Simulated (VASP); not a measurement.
# Si2Sn with optPBE-vdW: from relaxation to properties

Aim: relax Si2Sn, then compute properties on the relaxed cell. The steps: rough relaxation of the start cell, relaxing cell and atoms (optPBE-vdW), density, ELF and potential (optPBE-vdW), band structure (optPBE-vdW), density of states (optPBE-vdW) and vibrations at Γ (optPBE-vdW). The cell is invented: it takes the structure of a Materials Project entry for CaSi2 (space group 166 there), with some of its atoms replaced by other elements, volume scaled by an estimate. It may not be a known or stable phase. The atoms of the start are displaced at random from the sites of a R-3m cell.

Main program and level: VASP 6.6.1; optPBE-vdW; plane waves and PAW (Sn_d, Si); invented cell.

## 1. Starting point

Before any relaxation, the start is as follows. It takes space group P1 (No. 1, triclinic). The conventional cell has a = 3.908 Å, b = 3.908 Å, c = 5.829 Å, α = 70.41°, β = 70.41°, γ = 60.00°. Sn has 8 Si at 3.13 to 3.19 Å nearest. Nearest to Si lie 3 Si at 2.46 to 2.48 Å and 4 Sn at 3.13 to 3.18 Å. Nearest to Si lie 3 Si at 2.46 to 2.48 Å and 4 Sn at 3.13 to 3.19 Å. It derives from CaSi2. it takes the structure of a Materials Project entry for CaSi2 (space group 166 there), with some of its atoms replaced by other elements, volume scaled by an estimate. Farther neighbours are not listed.

As a file:

```
Sn Si
1.0
     1.95403    1.12816    5.37449
    -1.95403    1.12816    5.37449
     0.00000   -2.25632    5.37449
Sn Si
1 2
Direct
  0.00358 0.99581 0.00072
  0.79972 0.80764 0.80044
  0.19820 0.19833 0.19666
```

## 2. Rough relaxation of the start cell

The start is only an estimate, so a cheap relaxation brings it near a minimum before any careful run. optPBE-vdW pairs nonlocal correlation with a PBE-like exchange and tends to long distances. LUSE_VDW switches on a nonlocal correlation term for dispersion.

INCAR reads:

```
SYSTEM = Si2Sn
PREC = Normal
ENCUT = 400
EDIFF = 1E-05
NELM = 60
ISMEAR = -1
SIGMA = 0.05
LREAL = .FALSE.
ALGO = Fast
GGA = OR
AGGAC = 0
LUSE_VDW = .TRUE.
LASPH = .TRUE.
NBANDS = 17
LORBIT = 11
LWAVE = .FALSE.
LCHARG = .FALSE.
IBRION = 2
NSW = 40
ISIF = 3
EDIFFG = -0.04
```

POSCAR reads:

```
Si2Sn
1.0
    1.9540270000      1.1281580000      5.3744950000
   -1.9540270000      1.1281580000      5.3744950000
    0.0000000000     -2.2563160000      5.3744950000
Sn Si
1 2
Direct
    0.0035760000     -0.0041900000      0.0007190000
    0.7997160000      0.8076390000      0.8004440000
    0.1982000000      0.1983320000      0.1966620000
```

KPOINTS reads:

```
Automatic mesh
0
Gamma
5 5 5
0 0 0
```

The projector-augmented-wave data sets are Sn_d and Si (PBE family, release 64).

Launch:

```sh
> mpirun -np 1 vasp_std
```

The log of the run:

```text
[banner, memory and clock lines left out]
running    1 mpi-ranks, on    1 nodes
 distrk:  each k-point on    1 cores,    1 groups
 distr:  one band on    1 cores,    1 groups

 POSCAR found type information on POSCAR SnSi
 POSCAR found :  2 types and       3 ions
|                                                                             |
|               ----> ADVICE to this user running VASP <----                  |
|                                                                             |
|     You have switched on vdW-DFT.                                           |
|     This routine was written and supplied by Jiri Klimes. We recommend      |
|     that you carefully read and cite the following publications:            |
|       J. Klimes, D.R. Bowler, A. Michelides                                 |
|          J. Phys.: Cond Matt. 22 022201 (2010)                              |
|       J. Klimes, D.R. Bowler, A. Michelides                                 |
|          Phys. Rev. B. 83, 195131 (2011)                                    |
|     and references therein.                                                 |
|                                                                             |

|                                                                             |
|               ----> ADVICE to this user running VASP <----                  |
|                                                                             |
|     You enforced a specific xc type in the INCAR file but a different       |
|     [... a line on the potential file left out ...]
|     I HOPE YOU KNOW WHAT YOU ARE DOING!                                     |
|                                                                             |

 LDA part: xc-table for (Slater+PW92), standard interpolation
 POSCAR, INCAR and KPOINTS ok, starting setup
 FFT: planning ... GRIDC
 FFT: planning ... GRID_SOFT
 FFT: planning ... GRID
 WAVECAR not read
 entering main loop
       N       E                     dE             d eps       ncg     rms          rms(c)
DAV:   1     0.116935473433E+03    0.11694E+03   -0.90821E+03  2151   0.121E+03
DAV:   2     0.149284699138E+01   -0.11544E+03   -0.11311E+03  2378   0.294E+02
DAV:   3    -0.749511382325E+01   -0.89880E+01   -0.88807E+01  2845   0.804E+01
DAV:   4    -0.770792086051E+01   -0.21281E+00   -0.21253E+00  2565   0.131E+01
DAV:   5    -0.771587759923E+01   -0.79567E-02   -0.79557E-02  3067   0.234E+00    0.364E+00
RMM:   6    -0.749352488798E+01    0.22235E+00   -0.24542E-01  2286   0.276E+00    0.210E+00
RMM:   7    -0.748816990280E+01    0.53550E-02   -0.11989E-01  2159   0.136E+00    0.818E-01
RMM:   8    -0.749004707694E+01   -0.18772E-02   -0.18240E-02  2249   0.129E+00    0.116E-01
RMM:   9    -0.748976187754E+01    0.28520E-03   -0.46758E-03  2403   0.564E-01    0.744E-02
RMM:  10    -0.748986145595E+01   -0.99578E-04   -0.12867E-03  2523   0.284E-01    0.274E-02
RMM:  11    -0.748990410307E+01   -0.42647E-04   -0.50636E-04  2699   0.154E-01    0.206E-02
RMM:  12    -0.748990682220E+01   -0.27191E-05   -0.43767E-05  1912   0.532E-02
   1 F= -.74899068E+01 E0= -.74860601E+01  d E =-.748991E+01
 curvature:   0.00 expect dE= 0.000E+00 dE for cont linesearch  0.000E+00
 trial: gam= 0.00000 g(F)=  0.130E-02 g(S)=  0.106E+00 ort = 0.000E+00 (trialstep = 0.100E+01)
 search vector abs. value=  0.108E+00
 bond charge predicted
       N       E                     dE             d eps       ncg     rms          rms(c)
DAV:   1    -0.809294938432E+01   -0.60305E+00   -0.12872E+01  2786   0.427E+01    0.400E+00
RMM:   2    -0.765796888588E+01    0.43498E+00   -0.81198E-01  2362   0.103E+01    0.188E+00
RMM:   3    -0.754796388613E+01    0.11000E+00   -0.30688E-01  2240   0.594E+00    0.368E-01
RMM:   4    -0.754727117564E+01    0.69271E-03   -0.55911E-02  2648   0.180E+00    0.174E-01
RMM:   5    -0.754772436787E+01   -0.45319E-03   -0.70591E-03  2618   0.850E-01    0.700E-02
RMM:   6    -0.754785079568E+01   -0.12643E-03   -0.21257E-03  2755   0.454E-01    0.419E-02
RMM:   7    -0.754790759638E+01   -0.56801E-04   -0.87907E-04  2597   0.275E-01    0.130E-02
RMM:   8    -0.754792096191E+01   -0.13366E-04   -0.14161E-04  2081   0.895E-02    0.278E-03
RMM:   9    -0.754792235659E+01   -0.13947E-05   -0.13888E-05  1519   0.361E-02
   2 F= -.75479224E+01 E0= -.75422489E+01  d E =-.580155E-01
[...]
3 F= -.75479818E+01 E0= -.75422058E+01  d E =-.580750E-01
 curvature:  -0.51 expect dE=-0.265E-02 dE for cont linesearch -0.221E-05
 trial: gam= 0.04236 g(F)=  0.814E-03 g(S)=  0.443E-02 ort = 0.686E-03 (trialstep = 0.101E+01)
 search vector abs. value=  0.550E-02
 bond charge predicted
       N       E                     dE             d eps       ncg     rms          rms(c)
DAV:   1    -0.756396546261E+01   -0.15986E-01   -0.38252E-01  2759   0.689E+00    0.637E-01
RMM:   2    -0.755420927488E+01    0.97562E-02   -0.15560E-02  2267   0.147E+00    0.334E-01
RMM:   3    -0.755057511892E+01    0.36342E-02   -0.76431E-03  2276   0.987E-01    0.605E-02
RMM:   4    -0.755059744671E+01   -0.22328E-04   -0.15500E-03  2624   0.330E-01    0.207E-02
RMM:   5    -0.755062762582E+01   -0.30179E-04   -0.33712E-04  2845   0.163E-01    0.135E-02
RMM:   6    -0.755062896088E+01   -0.13351E-05   -0.35537E-05  1835   0.657E-02
   4 F= -.75506290E+01 E0= -.75441997E+01  d E =-.264715E-02
 trial-energy change:   -0.002647  1 .order   -0.002875   -0.005303   -0.000448
 step:   1.1417(harm=  1.0979)  dis= 0.00488  next Energy=    -7.550659 (dE=-0.268E-02)
 reached required accuracy - stopping structural energy minimisation
```

Wall time 4 min (1 MPI rank of AMD EPYC 7R43, shared host); peak memory 0.35 GiB.

The logs omit lines about the potential files and the build; timing stands in the text.

From OUTCAR (step 2):

```text
ion  position               nearest neighbor table
   1  0.004  0.996  0.001-   2 3.13   3 3.13   2 3.14   3 3.15   3 3.15   2 3.17   2 3.18   3 3.19

  LATTYP: Found a trigonal (rhomboedric) cell.
 ALAT       =     5.8289071441
 COS(alpha) =     0.7752411287

 Subroutine GETGRP returns: Found  1 space group operations
 (whereof  1 operations were pure point group operations)

The static configuration has the point symmetry C_1 .

 Found     63 irreducible k-points:

   k-points           NKPTS =     63   k-points in BZ     NKDIM =     63   number of bands    NBANDS=     17

   dimension x,y,z NGX =    30 NGY =   30 NGZ =   30
   dimension x,y,z NGXF=    60 NGYF=   60 NGZF=   60

   ENCUT  =  400.0 eV  29.40 Ry    5.42 a.u.   9.51  9.51  9.51*2*pi/ulx,y,z

   NELECT =      22.0000    total number of electrons

 k-points in reciprocal lattice and weights: Automatic mesh
   0.00000000  0.00000000  0.00000000       0.008
   0.20000000 -0.00000000  0.00000000       0.016
  -0.00000000  0.20000000  0.00000000       0.016
   0.00000000  0.00000000  0.20000000       0.016
   0.40000000  0.00000000  0.00000000       0.016
   0.00000000  0.40000000  0.00000000       0.016
   0.00000000  0.00000000  0.40000000       0.016
   0.20000000  0.20000000  0.00000000       0.016
  -0.20000000  0.00000000 -0.20000000       0.016
[...]
0.40000000 -0.40000000  0.40000000       0.016
   0.40000000  0.40000000 -0.40000000       0.016

 average (electrostatic) potential at core
       1-100.3973       2 -82.8717       3 -82.8717

 E-fermi :   6.9769

 k-point     1 :       0.0000    0.0000    0.0000
  band No.  band energies     occupation
    ...
      6      -4.9875      2.00000
      7      -0.1914      2.00000
      8       1.0827      2.00000
      9       6.3543      1.99999
     10       6.3633      1.99999
     11       8.5290      0.00000
     12      10.0050      0.00000
     13      10.0315      0.00000
     14      10.0524      0.00000
     15      10.0639      0.00000
    ...

 k-point     2 :       0.2000   -0.0000    0.0000
  band No.  band energies     occupation
    ...
      7       0.0441      2.00000
      8       1.8045      2.00000
      9       3.5113      2.00000
     10       5.6343      2.00000
     11       6.8423      1.87333
     12       8.7756      0.00000
     13       9.0312      0.00000
     14      10.9155      0.00000
     15      11.6080      0.00000
     16      11.6477      0.00000
    ...

 k-point     3 :      -0.0000    0.2000    0.0000
  band No.  band energies     occupation
    ...
      7       0.0538      2.00000
      8       1.7944      2.00000
      9       3.5205      2.00000
     10       5.6225      2.00000
     11       6.8760      1.76537
     12       8.7555      0.00000
     13       9.0042      0.00000
     14      10.8907      0.00000
     15      11.6190      0.00000
     16      11.6461      0.00000
    ...

Total vdW correction in eV:      3.4882171

  Total       -0.0109254     -0.0169803      0.0791348     -0.0126917     -0.0020046      0.0103633
  in kB       -0.2586483     -0.4019926      1.8734419     -0.3004644     -0.0474574      0.2453412
  external PRESSURE =       0.4042670 kB  Pullay stress =       0.0000000 kB

  energy-cutoff  :      400.00
  volume of cell :       67.68
      direct lattice vectors                 reciprocal lattice vectors
     1.888536766  1.096742083  5.442632493     0.263966460  0.152164314  0.061478453
    -1.899353941  1.094093852  5.447171776    -0.264032854  0.152533512  0.060879699
    -0.007702040 -2.186122884  5.443906802     0.000286536 -0.304753690  0.061311335

 POSITION                                       TOTAL-FORCE (eV/Angst)
 -----------------------------------------------------------------------------------
     -1.88568      1.09220      5.44806        -0.002541      0.000858      0.000755
     -0.02321      0.00919     13.10515         0.000309      0.000166      0.029737
     -0.00954      0.00575      3.23365         0.002232     -0.001023     -0.030493
 -----------------------------------------------------------------------------------
    total drift:                                0.011175     -0.003745     -0.003005

  FREE ENERGIE OF THE ION-ELECTRON SYSTEM (eV)
  ---------------------------------------------------
  free  energy   TOTEN  =        -7.5506289609 eV

  energy  without entropy=       -7.5377704493  energy(sigma->0) =       -7.54419971

Total vdW correction in eV:      3.4881442

 reached required accuracy - stopping structural energy minimisation

 total charge
# of ion       s       p       d       tot
------------------------------------------
    1        1.337   0.793   9.980  12.111
    2        0.791   0.838   0.000   1.628
    3        0.791   0.838   0.000   1.629
--------------------------------------------------
tot          2.919   2.469   9.980  15.368

[... 3 further parts left out ...]
```

The k-mesh is coarse for a metal. This relaxation is a rough one on cheap settings, only to bring the start near its minimum. The PAW data sets were made with PBE, which is usual practice but a small mismatch for other functionals.

Step by step:

| step | energy less that of the first step (eV) | largest force (eV/Å) | pressure (GPa) | volume (Å³) |
| --- | --- | --- | --- | --- |
| 1 | 0.0000 | 0.1210 | -2.52 | 71.09 |
| 2 | -0.0580 | 0.0915 | 0.39 | 67.30 |
| 3 | -0.0581 | 0.0938 | 0.46 | 67.20 |
| 4 | -0.0607 | 0.0306 | 0.04 | 67.68 |

| cell as run | before | after | change |
| --- | --- | --- | --- |
| a (Å) | 5.829 | 5.864 | +0.6 % |
| b (Å) | 5.829 | 5.872 | +0.7 % |
| c (Å) | 5.829 | 5.866 | +0.6 % |
| α (°) | 39.17 | 37.64 | -3.9 % |
| β (°) | 39.17 | 37.71 | -3.7 % |
| γ (°) | 39.17 | 37.66 | -3.9 % |
| volume (Å³/atom) | 23.70 | 22.56 | -4.8 % |

Final coordinates:

```xyz
3
Lattice="1.8885 1.0967 5.4426 -1.8994 1.0941 5.4472 -0.0077 -2.1861 5.4439" Properties=species:S:1:pos:R:3 pbc="T T T"
Sn    0.0137   -0.0019    0.0009
Si   -0.0232    0.0092   13.1051
Si   -0.0095    0.0058    3.2337
```

This step gave:

```
electrons                       : 22
bands                           : 17
irreducible k-points            : 63
symmetry operations             : 1
free energy (TOTEN)             : -7.551 eV
energy at zero smearing         : -7.544 eV
Fermi energy                    : 6.977 eV
pressure                        : 0.04043 GPa
metallic                        : yes
SCF cycles over all ionic steps : 31
```

It ends with a largest force of 0.031 eV/Å and a pressure of 0.04 GPa.

(Part 1 of 3 ends here.)

[Lines on the potential files, build, host, timing and source positions are cut from VASP's logs without a mark.]

[Logs are printed without paths, hosts, clocks, repeated set-up lines and the standing remarks that a program may print on its own settings, such as how far it seeks lower states.]

[Hosts, paths, dates, database ids (printed as entryN), source tags and the programs' standing remarks are cut or masked in the printed files.]

[A measured line is paired with the nearest computed mode of its activity, which favours agreement.]

[In band tables of VASP the shares of atoms and orbitals are scaled to a sum of 1 inside the atoms' spheres.]
